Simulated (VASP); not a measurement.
# Mg3PN (Pm-3m) in VASP: a series of runs

Runs on Mg3PN. Level: LDA. Tasks: single point, relaxation of cell and atoms.

Everything below comes from runs of VASP 6.6.1. Logs are shortened: lines on timing, memory, paths and dates and some standing lists are left out, and cuts for length are marked.

### 1 The cell of the first run

The structure is cubic, space group Pm-3m (No. 221). The conventional cell has a = 4.127 Å, b = 4.127 Å, c = 4.127 Å, α = 90.00°, β = 90.00°, γ = 90.00°. Around P (site symmetry m-3m) lie 12 Mg at 2.92 Å. N (site symmetry m-3m) has 6 Mg at 2.06 Å as nearest neighbours. Mg (site symmetry 4/mmm) is surrounded by 2 N at 2.06 Å.

The cell was built by a generator and needn't be a form met in nature.

### 2 Single point, LDA (strain hydro of +0.005)

Input file INCAR:

```
PREC = Accurate ; ENCUT = 520
EDIFF = 1E-7 ; ISMEAR = 0
SIGMA = 0.01 ; LREAL = F
LASPH = T ; NELM = 100
ALGO = Normal ; ISIF = 2
LWAVE = F ; LCHARG = T
GGA = CA ; LELF = T
LVHAR = T ; NBANDS = 16
```

Input file KPOINTS:

```
regular mesh
0
Gamma
  6 6 6
```

Input file POSCAR:

```
Mg3PN
1.0
    4.1265946644      0.0000000000      0.0000000000
    0.0000000000      4.1265946644      0.0000000000
    0.0000000000      0.0000000000      4.1265946644
P N Mg
1 1 3
Direct
    0.0000000000      0.0000000000      0.0000000000
    0.5000000000      0.5000000000      0.5000000000
    0.5000000000      0.5000000000      0.0000000000
    0.5000000000      0.0000000000      0.5000000000
    0.0000000000      0.5000000000      0.5000000000
```

Potentials or basis: VASP PAW LDA potentials, release 64 (P, N, Mg).

Run with:

```
> cat potpaw_LDA.64/P/POTCAR potpaw_LDA.64/N/POTCAR potpaw_LDA.64/Mg/POTCAR > POTCAR
> mpirun -np 1 vasp_std > vasp.out
```

OUTCAR:

```text
PREC = Accurate
   ENCUT = 520
   EDIFF = 1E-7
   ISMEAR = 0
   LREAL = F
   LASPH = T
   NELM = 100
   ISIF = 2
   GGA = CA

 ion  position               nearest neighbor table
   1  0.000  0.000  0.000-   3 2.92   4 2.92   5 2.92   4 2.92   5 2.92   3 2.92   5 2.92   5 2.92
                             3 2.92   4 2.92   4 2.92   3 2.92
   2  0.500  0.500  0.500-   3 2.06   4 2.06   5 2.06   3 2.06   4 2.06   5 2.06
   3  0.500  0.500  0.000-   2 2.06   2 2.06   4 2.92   5 2.92   1 2.92   4 2.92   5 2.92   1 2.92
                             4 2.92   4 2.92   1 2.92   5 2.92   5 2.92   1 2.92
   4  0.500  0.000  0.500-   2 2.06   2 2.06   3 2.92   5 2.92   1 2.92   3 2.92   1 2.92   3 2.92
                             5 2.92   3 2.92   1 2.92   5 2.92   1 2.92   5 2.92
   5  0.000  0.500  0.500-   2 2.06   2 2.06   3 2.92   4 2.92   1 2.92   3 2.92   1 2.92   4 2.92
                             1 2.92   1 2.92   3 2.92   4 2.92   3 2.92   4 2.92

  LATTYP: Found a simple cubic cell.
 ALAT       =     4.1265946644

  Lattice vectors:

 A1 = (   4.1265946644,   0.0000000000,   0.0000000000)
 A2 = (   0.0000000000,   4.1265946644,   0.0000000000)
 A3 = (   0.0000000000,   0.0000000000,   4.1265946644)

Analysis of symmetry for initial positions (statically):
=====================================================================
 Subroutine PRICEL returns:
 Original cell was already a primitive cell.

 Routine SETGRP: Setting up the symmetry group for a
 simple cubic supercell.

 Subroutine GETGRP returns: Found 48 space group operations
 (whereof 48 operations were pure point group operations)
 out of a pool of 48 trial point group operations.

The static configuration has the point symmetry O_h .

Analysis of symmetry for dynamics (positions and initial velocities):
=====================================================================
 Subroutine PRICEL returns:
 Original cell was already a primitive cell.

 Routine SETGRP: Setting up the symmetry group for a
 simple cubic supercell.

 Subroutine GETGRP returns: Found 48 space group operations
 (whereof 48 operations were pure point group operations)
 out of a pool of 48 trial point group operations.

The dynamic configuration has the point symmetry O_h .

 Subroutine INISYM returns: Found 48 space group operations
 (whereof 48 operations are pure point group operations),
 and found     1 'primitive' translations

----------------------------------------------------------------------------------------

                                     Primitive cell

  volume of cell :      70.2709

  direct lattice vectors                    reciprocal lattice vectors
     4.126594664  0.000000000  0.000000000     0.242330561  0.000000000  0.000000000
     0.000000000  4.126594664  0.000000000     0.000000000  0.242330561  0.000000000
     0.000000000  0.000000000  4.126594664     0.000000000  0.000000000  0.242330561

  length of vectors
     4.126594664  4.126594664  4.126594664     0.242330561  0.242330561  0.242330561

  position of ions in fractional coordinates (direct lattice)
     0.000000000  0.000000000  0.000000000
     0.500000000  0.500000000  0.500000000
     0.500000000  0.500000000  0.000000000
     0.500000000  0.000000000  0.500000000
     0.000000000  0.500000000  0.500000000

  ion indices of the primitive-cell ions
   primitive index   ion index
                 1           1
                 2           2
                 3           3
                 4           4
                 5           5

----------------------------------------------------------------------------------------

 KPOINTS: regular mesh

Automatic generation of k-mesh.
 Grid dimensions read from file:
 generate k-points for:    6    6    6

 Generating k-lattice:

  Cartesian coordinates                     Fractional coordinates (reciprocal lattice)
     0.040388427  0.000000000  0.000000000     0.166666667  0.000000000  0.000000000
     0.000000000  0.040388427  0.000000000     0.000000000  0.166666667  0.000000000
     0.000000000  0.000000000  0.040388427     0.000000000  0.000000000  0.166666667

  Length of vectors
     0.040388427  0.040388427  0.040388427

  Shift w.r.t. Gamma in fractional coordinates (k-lattice)
     0.000000000  0.000000000  0.000000000

 Subroutine IBZKPT returns following result:
 ===========================================

 Found     20 irreducible k-points:

 Following reciprocal coordinates:
            Coordinates               Weight
  0.000000  0.000000  0.000000      1.000000
  0.166667  0.000000  0.000000      6.000000
  0.333333  0.000000  0.000000      6.000000
  0.500000  0.000000  0.000000      3.000000
  0.166667  0.166667  0.000000     12.000000
  0.333333  0.166667  0.000000     24.000000
[... 12 lines left out ...]
  0.500000  0.500000  0.333333      6.000000
  0.500000  0.500000  0.500000      1.000000
   k-points           NKPTS =     20   k-points in BZ     NKDIM =     20   number of bands    NBANDS=     16
   number of dos      NEDOS =    301   number of ions     NIONS =      5
   total plane-waves  NPLWV =  32768
   dimension x,y,z NGX =    32 NGY =   32 NGZ =   32
   dimension x,y,z NGXF=    64 NGYF=   64 NGZF=   64
   ions per type =               1   1   3
   NGX,Y,Z   is equivalent  to a cutoff of  12.89, 12.89, 12.89 a.u.
   NGXF,Y,Z  is equivalent  to a cutoff of  25.78, 25.78, 25.78 a.u.
 SYSTEM =  unknown system
   PREC   = accura    normal or accurate (medium, high low for compatibility)
   ISTART =      0    job   : 0-new  1-cont  2-samecut
   ICHARG =      2    charge: 1-file 2-atom 10-const
   ISPIN  =      1    spin polarized calculation?
   LNONCOLLINEAR =      F non collinear calculations
   LSORBIT =      F    spin-orbit coupling
   LASPH  =      T    aspherical Exc in radial PAW
   ENCUT  =  520.0 eV  38.22 Ry    6.18 a.u.   7.67  7.67  7.67*2*pi/ulx,y,z
   NELM   =    100;   NELMIN=  2; NELMDL= -5     # of ELM steps
   EDIFF  = 0.1E-06   stopping-criterion for ELM
   LREAL  =      F    real-space projection
   EDIFFG = 0.1E-05   stopping-criterion for IOM
   NSW    =      0    number of steps for IOM
   IBRION =     -1    ionic relax: 0-MD 1-quasi-New 2-CG
   NFREE  =      0    steps in history (QN), initial steepest desc. (CG)
   ISIF   =      2    stress and relaxation
   ISYM   =      2    0-nonsym 1-usesym 2-fastsym
   POTIM  = 0.5000    time-step for ionic-motion
   TEBEG  =    0.0;   TEEND  =   0.0 temperature during run
   PSTRESS=    0.0 pullay stress
   NELECT =      16.0000    total number of electrons
   NUPDOWN=      -1.0000    fix difference up-down
   EMIN   =  10.00;   EMAX   =-10.00  energy-range for DOS
   EFERMI =   0.00;   METHOD = LEGACY
   ISMEAR =     0;   SIGMA  =   0.01  broadening in eV -4-tet -1-fermi 0-gaus
   EFERMI_NEDOS =   21; number of points for ismear=-14 and -15
   IALGO  =     38    algorithm
   IMIX   =      4    mixing-type and parameters
     AMIX     =   0.40;   BMIX     =  1.00
     AMIX_MAG =   1.60;   BMIX_MAG =  1.00
  volume/ion in A,a.u.               =      14.05        94.84
  Fermi-wavevector in a.u.,A,eV,Ry     =   0.999669  1.889101 13.596828  0.999339
  Thomas-Fermi vector in A             =   2.131975
   LORBIT       =      0    0 simple, 1 ext, 2 COOP (PROOUT), +10 PAW based schemes
   GGA     = CA    functional components
   LHFCALC =     F    Hartree Fock is set to
   AEXX    =    0.0000 exact exchange contribution
   IVDW    =     0    specifies the selected vdW correction
   LEPSILON=     F    determine dielectric tensor
   LRPA    =     F    only Hartree local field effects (RPA)
 non-spin polarized calculation
 Gauss-broadening in eV      SIGMA  =   0.01
  energy-cutoff  :      520.00
  volume of cell :       70.27
 maximum number of plane-waves:      1924
 NGX is ok and might be reduce to    32
   NGX = 15   NGY = 15   NGZ = 15

 number of electron      15.9999999 magnetization

 Free energy of the ion-electron system (eV)
  ---------------------------------------------------
  ext. energy  EPLUGINS =         0.00000000
  ---------------------------------------------------
  free energy    TOTEN  =       -24.88674642 eV

  energy without entropy =      -24.88674642  energy(sigma->0) =      -24.88674642

 E-fermi :   4.6867     XC(G=0): -10.3709

 val. band max:        4.6079265559   @ k =   0.0000   0.0000   0.0000
 cond. band min:       6.2829243938   @ k =   0.0000   0.0000   0.0000
 fundamental gap:      1.6749978379
 Fermi energy:         4.6867498787

 k-point     1 :       0.0000    0.0000    0.0000
  band No.  band energies     occupation
      1      -9.2241      2.00000
      2      -4.9461      2.00000
      3       1.0304      2.00000
      4       1.0304      2.00000
      5       1.0304      2.00000
      6       4.6079      2.00000
[... 8 lines left out ...]
     15      14.0721      0.00000
     16      14.0721      0.00000

 k-point     2 :       0.1667    0.0000    0.0000
  band No.  band energies     occupation
      1      -9.1470      2.00000
      2      -4.9699      2.00000
      3       0.7961      2.00000
      4       1.1491      2.00000
      5       1.1491      2.00000
      6       3.4285      2.00000
[... 8 lines left out ...]
     15      12.8384      0.00000
     16      14.0471      0.00000

 k-point     3 :       0.3333    0.0000    0.0000
  band No.  band energies     occupation
      1      -8.9799      2.00000
      2      -5.0481      2.00000
      3       0.5843      2.00000
      4       1.4430      2.00000
      5       1.4430      2.00000
      6       2.0358      2.00000
[... 8 lines left out ...]
     15      12.3713      0.00000
     16      13.0462      0.00000
[... 286 lines left out ...]
 k-point    19 :       0.5000    0.5000    0.3333
  band No.  band energies     occupation
      1      -8.5441      2.00000
      2      -4.0942      2.00000
      3      -0.0844      2.00000
      4      -0.0844      2.00000
      5       0.7850      2.00000
      6       1.8217      2.00000
[... 8 lines left out ...]
     15      13.6085      0.00000
     16      16.1828      0.00000

 k-point    20 :       0.5000    0.5000    0.5000
  band No.  band energies     occupation
      1      -8.4979      2.00000
      2      -3.9618      2.00000
      3       0.5084      2.00000
      4       0.5084      2.00000
      5       0.5084      2.00000
      6       1.3100      2.00000
[... 8 lines left out ...]
     15      13.1301      0.00000
     16      16.4773      0.00000

------------------------ aborting loop because EDIFF is reached ----------------------------------------

  FORCE on cell =-STRESS in cart. coord.  units (eV):
  Direction    XX          YY          ZZ          XY          YZ          ZX
  --------------------------------------------------------------------------------------
  -------------------------------------------------------------------------------------
  Total       -0.9150854     -0.9150854     -0.9150854     -0.0000000     -0.0000000      0.0000000
  in kB      -20.8639616    -20.8639616    -20.8639616     -0.0000000     -0.0000000      0.0000000
  external PRESSURE =     -20.8639616 kB  Pullay stress =       0.0000000 kB

 VOLUME and BASIS-vectors are now :
 -----------------------------------------------------------------------------
  energy-cutoff  :      520.00
  volume of cell :       70.27
      direct lattice vectors                 reciprocal lattice vectors
     4.126594664  0.000000000  0.000000000     0.242330561  0.000000000  0.000000000
     0.000000000  4.126594664  0.000000000     0.000000000  0.242330561  0.000000000
     0.000000000  0.000000000  4.126594664     0.000000000  0.000000000  0.242330561

 POSITION                                       TOTAL-FORCE (eV/Angst)
 -----------------------------------------------------------------------------------
      0.00000      0.00000      0.00000         0.000000      0.000000      0.000000
      2.06330      2.06330      2.06330         0.000000      0.000000      0.000000
      2.06330      2.06330      0.00000         0.000000      0.000000      0.000000
      2.06330      0.00000      2.06330         0.000000      0.000000      0.000000
      0.00000      2.06330      2.06330         0.000000      0.000000      0.000000
 -----------------------------------------------------------------------------------
    total drift:                                0.000000      0.000000     -0.000000

  FREE ENERGIE OF THE ION-ELECTRON SYSTEM (eV)
  ---------------------------------------------------
  free  energy   TOTEN  =       -24.8867464156 eV

  energy  without entropy=      -24.8867464156  energy(sigma->0) =      -24.88674642
```

It took 8.4 s on 1 thread of Intel Xeon 6975P-C (Granite Rapids), shared host; peak memory 0.16 GiB.

What came out:

```
Free energy            : -24.8867 eV
Pressure               : -2.1 GPa
Band gap on the k mesh : 1.67 eV, direct
```

Levels at points of the mesh, in eV from the valence-band top:
```
           k point  band 4  band 5  band 6  band 7  band 8  band 9  band 10  band 11  band 12  band 13
(0.00, 0.00, 0.00)   -3.58   -3.58    0.00    0.00    0.00    1.67     1.67     2.05     6.83     6.83
(0.50, 0.00, 0.00)   -3.34   -2.97   -2.97   -1.00   -1.00    2.74     4.08     5.82     5.96     5.96
(0.50, 0.50, 0.00)   -5.43   -2.77   -0.93   -0.93   -0.44    1.78     2.60     4.09     4.09     8.48
(0.50, 0.50, 0.50)   -4.10   -4.10   -3.30   -3.30   -3.30    4.33     4.33     4.33     8.23     8.52
```

(Part 1 of 2 ends here.)
